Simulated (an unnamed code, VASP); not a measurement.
# HfS2: VASP beside the unnamed code, part 3 of 3

Wanted: the spread between two codes on one cell, functional and k mesh. The cell is taken from a series of runs on this material, whose earlier steps may have relaxed, scaled, displaced or heated it; both programs get it as it stands.

VASP 6.6.1 and the unnamed code.

So far: Set-up; the unnamed code: zone-centre phonons, PBE, pair 1; VASP: zone-centre phonons, PBE, pair 1; Differences.

## Step 5: VASP: zone-centre phonons, PBE, pair 2

Level of this step: PBE; plane waves and PAW (Hf_pv, S) (VASP).

Second derivatives magnify differences that forces hide, and they need a tight electronic threshold.

INCAR reads:

```
SYSTEM = HfS2
PREC = Accurate
ENCUT = 500
EDIFF = 1E-08
NELM = 120
ISMEAR = 0
SIGMA = 0.01
LREAL = .FALSE.
ALGO = Normal
GGA = PE
NBANDS = 17
LASPH = .TRUE.
LORBIT = 11
LWAVE = .FALSE.
LCHARG = .FALSE.
ISIF = 2
IBRION = 8
GGA_COMPAT = .FALSE.
EFERMI = MIDGAP
NELMDL = -8
KPAR = 2
```

POSCAR reads:

```
HfS2
1.0
    3.6519282786      0.0000000000      0.0000000000
   -1.8259641393      3.1942892887      0.0000000000
    0.0000000000      0.0000000000     29.5040000000
Hf S
1 2
Direct
    0.0000000000      0.0000000000      0.3389370933
    0.3326587256      0.6653174513      0.3876777421
    0.6673412744      0.3346825487      0.2901964445
```

KPOINTS reads:

```
Automatic mesh
0
Gamma
9 9 1
0 0 0
```

The projector-augmented-wave data sets are Hf_pv and S (PBE family, release 64).

Run with:

```bash
mpirun -np 2 vasp_std
```

Numbers of over 12 decimals in the logs are rounded to 6 here.

The log of the run:

```text
[... set-up lines as in an earlier step ...]
 entering main loop
       N       E                     dE             d eps       ncg     rms          rms(c)
DAV:   1     0.111998420548E+03    0.11200E+03   -0.88618E+03  1058   0.881E+02
DAV:   2    -0.913751693779E+01   -0.12114E+03   -0.11796E+03  1156   0.166E+02
DAV:   3    -0.246047182470E+02   -0.15467E+02   -0.15420E+02  1176   0.587E+01
DAV:   4    -0.248482331872E+02   -0.24351E+00   -0.24298E+00  1236   0.925E+00
[...]
DAV:  28    -0.229181695349E+02   -0.67583E-07    0.63512E-11  1003   0.543E-05    0.202E-05
DAV:  29    -0.229181695633E+02   -0.28322E-07    0.15121E-10   832   0.393E-05    0.289E-05
DAV:  30    -0.229181695661E+02   -0.28608E-08    0.27276E-10   833   0.138E-05
   1 F= -.22918170E+02 E0= -.22918170E+02  d E =0.000000E+00
 Linear response reoptimize wavefunctions to high precision
DAV:   1    -0.229181695684E+02   -0.23301E-08    0.27632E-10   824   0.964E-06
DAV:   2    -0.229181695685E+02   -0.79126E-10    0.27842E-10   568   0.275E-06
 Linear response DOF=           6
 Linear response progress:
[...]
RMM:  14    -0.104451087716E+00   -0.11046E-06    0.81551E-08  1584   0.496E-05    0.175E-05
RMM:  15    -0.104451050883E+00    0.36833E-07    0.76504E-08  1581   0.356E-05    0.184E-06
RMM:  16    -0.104451042720E+00    0.81629E-08   -0.92731E-09  1385   0.319E-05    0.151E-06
 first order change of Fermi-energy   0.18628E+00
 force on displaced ion       2 direction 2 :   0.000  -4.421   0.106
 Linear response progress:
  Degree of freedom:   6/  6
       N       E                     dE             d eps       ncg     rms          rms(c)
RMM:   1    -0.143773546974E+00   -0.14377E+00    0.15008E-02  2108   0.188E+00
RMM:   2    -0.142022844106E+00    0.17507E-02   -0.31265E-03  1435   0.336E-01    0.538E-01
RMM:   3    -0.142038195746E+00   -0.15352E-04   -0.52173E-04  1488   0.103E-01    0.293E-01
RMM:   4    -0.142201683531E+00   -0.16349E-03   -0.16781E-04  1536   0.529E-02    0.505E-02
[...]
RMM:  19    -0.142108897944E+00    0.13480E-07    0.10839E-07  1561   0.383E-05    0.490E-06
RMM:  20    -0.142108911824E+00   -0.13880E-07    0.92462E-08  1558   0.345E-05    0.271E-06
RMM:  21    -0.142108912415E+00   -0.59029E-09    0.94915E-08  1455   0.317E-05    0.836E-07
 first order change of Fermi-energy  -0.39325E+00
 force on displaced ion       2 direction 3 :   0.000   0.117  -9.870
 Linear response finished
```

Parts of OUTCAR (step 5):

```text
  Total       -0.3722210     -0.8409017     -0.2138182      0.0000000      0.0024463      0.0000000
  in kB       -1.7327427     -3.9145190     -0.9953549      0.0000000      0.0113878      0.0000000
  external PRESSURE =      -2.2142055 kB  Pullay stress =       0.0000000 kB

 POSITION                                       TOTAL-FORCE (eV/Angst)
 -----------------------------------------------------------------------------------
      0.00000      0.00000     10.00000         0.000000      0.000000      0.000000
     -0.00000      2.12522     11.43804        -0.000000      0.000747     -0.066687
      1.82596      1.06907      8.56196         0.000000     -0.000747      0.066687
 -----------------------------------------------------------------------------------
    total drift:                                0.000000      0.000000      0.000008

[... 1 part as in an earlier step ...]

[... 1 further part left out ...]
```

## Step 6: unnamed code: zone-centre phonons, PBE, pair 2

The same cell, functional and mesh now go to the unnamed code, which takes its cutoff from its data sets.

The cell is taken from a series of runs on this material, whose earlier steps may have relaxed, scaled, displaced or heated it; both programs get it as it stands.

input.yaml reads:

```yaml
crystal:
  lattice:
    - [3.6519282786, 0.0, 0.0]
    - [-1.8259641393, 3.1942892887, 0.0]
    - [0.0, 0.0, 29.504]
  atoms:
    - { symbol: Hf, position: [0.0, 0.0, 0.3389370933] }
    - { symbol: S, position: [0.3326587256, 0.6653174513, 0.3876777421] }
    - { symbol: S, position: [0.6673412744, 0.3346825487, 0.2901964445] }
  periodic: [true, true, false]
kpoints:
  mp_grid: { grid: [9, 9, 1] }
hamiltonian:
  xc: pbe
  pseudopotentials: { kind: paw, paw: { folder: soft_1 } }
scf:
  occupations: { method: fixed }
output:
  eigenvalues: true
phonons:
  method: dfpt
```

Run with:

```bash
dft run input.yaml --threads 4 --pin off --max-ram 16384MiB --backend cpu --events-out ev --progress --plain --runs-dir out
```

The log of the run:

```text
[...]
Crystal: 3 atoms, lattice volume = 344.173 Å³
Basis set: ecut = 420 eV, 6687 PW (Γ), exchange–correlation on 50×50×400 points (8 copies of the dense FFT grid, shifted against one another)
Bands: 23, of which v1, the nominal top of the filled ones, is band 19 counted from 1 (18 counted from 0)
Symmetry: 4 space group operations
[...]
k-point 2: bands = [... 15 lower, -8.7872, -8.5159, -7.1825, -6.8453, -4.6405, -3.2540, -2.8296, -1.5416]
  k-point 24: bands = [... 15 lower, -8.9106, -8.5751, -8.3897, -7.3329, -3.8709, -3.4765, -2.2757, -1.2958]
[...]
ASR residual: 4.220e-5 → 0.000e0 eV/Å²; symmetrization residual: 3.674e-6 eV/Å²
[...]
ASR residual per site (eV/Å²): 3.62e-5 4.14e-5 4.22e-5
  Γ frequencies (cm⁻¹): 0.00 0.00 0.00 138.44 141.17 248.85 250.42 309.78 311.42
[...]
[key lines of the parts left out:]
SCF converged after 12 iterations
Free energy (F): -17531.045210 eV
Fermi energy:    -6.414372 eV
```

Elapsed: 63 s, on 4 threads of Arm Neoverse V2, shared host; peak memory 1.1 GiB.

## Step 7: Differences

What differs besides the data sets and the points named for the pairs above, as far as they apply: the data sets hold 38 valence electrons in the unnamed code (on its PAW soft_1 files) and 22 in VASP. Total energies have different zeros and are not compared.

Both answers:

| quantity | unnamed code | VASP | difference |
| --- | --- | --- | --- |
| optical mode 1 (cm⁻¹) | 138.4 | 135.9 | +1.86 % |
| optical mode 2 (cm⁻¹) | 141.2 | 138.4 | +2.00 % |
| optical mode 3 (cm⁻¹) | 248.8 | 247.7 | +0.47 % |
| optical mode 4 (cm⁻¹) | 250.4 | 249.5 | +0.36 % |
| optical mode 5 (cm⁻¹) | 309.8 | 309.2 | +0.18 % |
| optical mode 6 (cm⁻¹) | 311.4 | 311.6 | -0.05 % |

Modes are paired by rising frequency, not by their patterns, so a pair may set unlike modes beside each other; they are those without the splitting of longitudinal modes. Where the cell holds vacuum, a pressure given here is an average over it and none of the material.

## Step 8: Outcome

* r.m.s. difference of the optical zone-centre modes, each program's sorted by frequency (zone-centre phonons, PBE, pair 1): 1.6 cm⁻¹
* difference in optical mode 1 (zone-centre phonons, PBE, pair 1): +2.1 %
* r.m.s. difference of the optical zone-centre modes, each program's sorted by frequency (zone-centre phonons, PBE, pair 2): 1.7 cm⁻¹
* difference in optical mode 2 (zone-centre phonons, PBE, pair 2): +2.0 %

**Reading.** The r.m.s. difference of the optical zone-centre modes, each program's sorted by frequency is 1.6 cm⁻¹ (zone-centre phonons, PBE, pair 1). The data sets hold unlike numbers of valence electrons (38 in the unnamed code and 22 in VASP), so part of the differences may come from the potentials. Among the rows given in per cent, the largest difference of the zone-centre phonons, PBE, pair 1 pair is in optical mode 1, +2.1 %. Among the rows given in per cent, the largest difference of the zone-centre phonons, PBE, pair 2 pair is in optical mode 2, +2.0 %. How closely two codes agree says nothing of how well the functional describes the real material.

[Lines on the potential files, build, host, timing and source positions are cut from VASP's logs without a mark.]

[Logs are printed without paths, hosts, clocks, repeated set-up lines and the standing remarks that a program may print on its own settings, such as how far it seeks lower states.]

[Hosts, paths, dates, database ids (printed as entryN), source tags and the programs' standing remarks are cut or masked in the printed files.]

[VASP runs that did not converge can be left out without a line of their own.]
